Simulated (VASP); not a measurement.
A convergence study with VASP on AgBr (rock salt): a few settings are varied, all else stays as given below, so the limit is that of these other settings.

```xyz
2
Lattice="0.0000 2.8850 2.8850 2.8850 0.0000 2.8850 2.8850 2.8850 0.0000" Properties=species:S:1:pos:R:3 pbc="T T T"
Ag     0.0000     0.0000     0.0000
Br     2.8850     2.8850     2.8850
```

Calculation: PBE GGA, VASP's PBE PAW potentials (set 64) (plane waves; VASP). The last row used: 550 eV cut-off, 15×15×15 Γ-centred mesh, second-order Methfessel-Paxton smearing of 0.40 eV, potentials Ag Br.

| setting | E (eV/atom) | pressure (GPa) | irreducible k-points |
|---|---|---|---|
| ISMEAR = -1, SIGMA = 0.01, 4×4×4 mesh | -2.4842 | 1.77 | 8 |
| ISMEAR = -1, SIGMA = 0.2, 4×4×4 mesh | -2.4829 | 1.76 | 8 |
| ISMEAR = 0, SIGMA = 0.01, 4×4×4 mesh | -2.4842 | 1.77 | 8 |
| ISMEAR = 0, SIGMA = 0.2, 4×4×4 mesh | -2.4841 | 1.77 | 8 |
| ISMEAR = 1, SIGMA = 0.01, 4×4×4 mesh | -2.4842 | 1.77 | 8 |
| ISMEAR = 1, SIGMA = 0.2, 4×4×4 mesh | ___ | 1.76 | 8 |
| ISMEAR = 2, SIGMA = 0.01, 4×4×4 mesh | -2.4842 | 1.77 | 8 |
| ISMEAR = 2, SIGMA = 0.2, 4×4×4 mesh | -2.4836 | 1.75 | 8 |
| ISMEAR = -1, SIGMA = 0.05, 9×9×9 mesh | -2.4959 | 1.50 | 35 |
| ISMEAR = -1, SIGMA = 0.2, 9×9×9 mesh | -2.4950 | 1.50 | 35 |
| ISMEAR = 0, SIGMA = 0.05, 9×9×9 mesh | -2.4959 | 1.50 | 35 |
| ISMEAR = 0, SIGMA = 0.2, 9×9×9 mesh | -2.4959 | 1.50 | 35 |
| ISMEAR = 1, SIGMA = 0.05, 9×9×9 mesh | -2.4959 | 1.50 | 35 |
| ISMEAR = 1, SIGMA = 0.2, 9×9×9 mesh | -2.4956 | 1.49 | 35 |
| ISMEAR = 2, SIGMA = 0.05, 9×9×9 mesh | -2.4959 | 1.50 | 35 |
| ISMEAR = 2, SIGMA = 0.2, 9×9×9 mesh | -2.4956 | 1.50 | 35 |
| ISMEAR = -1, SIGMA = 0.05, 15×15×15 mesh | -2.4959 | 1.50 | 120 |
| ISMEAR = -1, SIGMA = 0.4, 15×15×15 mesh | -2.4821 | 1.58 | 120 |
| ISMEAR = 0, SIGMA = 0.05, 15×15×15 mesh | -2.4959 | 1.50 | 120 |
| ISMEAR = 0, SIGMA = 0.4, 15×15×15 mesh | -2.4957 | 1.50 | 120 |
| ISMEAR = 1, SIGMA = 0.05, 15×15×15 mesh | -2.4959 | 1.50 | 120 |
| ISMEAR = 1, SIGMA = 0.4, 15×15×15 mesh | ___ | ___ | 120 |
| ISMEAR = 2, SIGMA = 0.05, 15×15×15 mesh | -2.4959 | 1.50 | 120 |
| ISMEAR = 2, SIGMA = 0.4, 15×15×15 mesh | -2.4951 | 1.47 | 120 |

Problem. Fill in the missing entries.

Solution. 
- ISMEAR = 1, SIGMA = 0.2, 4×4×4 mesh, E (eV/atom): -2.4835
- ISMEAR = 1, SIGMA = 0.4, 15×15×15 mesh, E (eV/atom): -2.4949
- ISMEAR = 1, SIGMA = 0.4, 15×15×15 mesh, pressure (GPa): 1.45

Left out are rungs that failed or repeat a setting and relaxations that didn't move; long series are thinned to 24 rows.

The compound is AgBr in the rock salt structure. The cell was not relaxed at this level.
